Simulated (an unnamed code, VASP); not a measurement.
**ZnP in VASP and in the unnamed code**

```
CELL_PARAMETERS angstrom
3.41939 0.00000 0.00000
0.00000 3.41939 0.00000
0.00000 0.00000 3.41939
ATOMIC_POSITIONS crystal
Zn 0.00000 0.00000 0.00000
P 0.50000 0.50000 0.50000
```

The cell was built by a generator and needn't be a form met in nature.

Alike in both runs: functional PBE; k mesh 8 × 8 × 8; occupations fermi-dirac, width 0.05 eV; no spin polarisation.

|  | VASP | unnamed code |
| --- | --- | --- |
| version | VASP 6.6.1 | unnamed code |
| potentials or method | VASP PAW PBE potentials, release 64 (Zn, P) | unnamed-code PAW |
| plane-wave cutoff (eV) | 520 | 420 |
| valence electrons in the cell | 17 | 17 |
| task | single point | band structure |

|  | VASP | unnamed code | unnamed code less VASP |
| --- | --- | --- | --- |
| gap on the k mesh at the Fermi level (eV) | none | none | - |
| pressure (GPa) | -11.8 | -11.8 | -0.05 |

A gap of «none» marks a metal or a gap that the smearing closes.

Run times:

- unnamed code: 1.2 s of wall time on 2 threads of an Arm Neoverse V2, started by `dft run input.yaml --threads 2 --pin off --max-ram 5632MiB --backend cpu --events-out ev --progress --plain --runs-dir out`.

Each time is that of a single run on a shared host, so it is rough. A run may also have computed things that aren't shown. The unnamed code was a development build. These times show the scale of the cost.
